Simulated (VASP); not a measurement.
An input for the unnamed code (written as the equivalent of a VASP run, and not itself run):

Unnamed-code input:
```yaml
crystal:
  lattice:
    - [5.9859815, 0.0000000, 0.0000000]
    - [0.0000000, 5.9859815, 0.0000000]
    - [0.0000000, 0.0000000, 5.9859815]
  atoms:
    - { symbol: As, position: [0.6169106, 0.8830894, 0.1169106] }
    - { symbol: As, position: [0.1169106, 0.6169106, 0.8830894] }
    - { symbol: As, position: [0.6169106, 0.6169106, 0.6169106] }
    - { symbol: As, position: [0.3830894, 0.3830894, 0.3830894] }
    - { symbol: As, position: [0.8830894, 0.1169106, 0.6169106] }
    - { symbol: As, position: [0.8830894, 0.3830894, 0.1169106] }
    - { symbol: As, position: [0.1169106, 0.8830894, 0.3830894] }
    - { symbol: As, position: [0.3830894, 0.1169106, 0.8830894] }
    - { symbol: Pt, position: [0.0000000, 0.5000000, 0.5000000] }
    - { symbol: Pt, position: [0.5000000, 0.0000000, 0.5000000] }
    - { symbol: Pt, position: [0.0000000, 0.0000000, 1.0000000] }
    - { symbol: Pt, position: [0.5000000, 0.5000000, 1.0000000] }
kpoints:
  mp_grid: { grid: [4, 4, 4] }
hamiltonian:
  xc: r2scan
  pseudopotentials: { kind: paw }
scf:
  occupations: { method: gaussian, width: 0.05 }
  max_iter: 100
relax:
  max_steps: 60
  f_tol: 0.02
  cell: {}
output: { forces: true, stress: true, eigenvalues: true }
```

Q: Translate this input to VASP (INCAR, KPOINTS, POSCAR, choice of POTCAR).

A: One answer among several that fit: 
**INCAR**
```
SYSTEM  =  PtAs2
PREC  =  Accurate; ENCUT  =  400; LREAL  =  .False.
LASPH  =  .True.
EDIFF  =  1E-6; NELM  =  100; ALGO  =  Normal
LMAXMIX  =  6; LMIXTAU  =  .True.
ISMEAR  =  0; SIGMA  =  0.05
METAGGA  =  R2SCAN
IBRION  =  2; NSW  =  60; ISIF  =  3
EDIFFG  =  -0.02
LWAVE  =  .False.; LCHARG  =  .False.
```

KPOINTS:
```
Regular mesh
0
Gamma
  4 4 4
0 0 0
```

POSCAR:
```
PtAs2
1.0
  5.9859815009   0.0000000000   0.0000000000
  0.0000000000   5.9859815009   0.0000000000
  0.0000000000   0.0000000000   5.9859815009
As Pt
8 4
direct
  0.6169106146   0.8830893854   0.1169106146
  0.1169106146   0.6169106146   0.8830893854
  0.6169106146   0.6169106146   0.6169106146
  0.3830893854   0.3830893854   0.3830893854
  0.8830893854   0.1169106146   0.6169106146
  0.8830893854   0.3830893854   0.1169106146
  0.1169106146   0.8830893854   0.3830893854
  0.3830893854   0.1169106146   0.8830893854
  0.0000000000   0.5000000000   0.5000000000
  0.5000000000   0.0000000000   0.5000000000
  0.0000000000   0.0000000000   1.0000000000
  0.5000000000   0.5000000000   1.0000000000
```

POTCAR, in this order: As Pt (PBE.64 set). Program: vasp_std.

The two are equivalent in intent, not identical: each code has its own PAW files, so the cut-off isn't converted (ENCUT is set for VASP's; basis.ecutwfc is left out, and the unnamed code then takes the one that its files recommend); the unnamed code stops its SCF on the density residual and VASP on the energy change (EDIFF).

The compound is PtAs2 in the pyrite structure. This run relaxes it. Symmetry was kept, so distortions that lower it aren't found. The start is the result of an earlier pass.
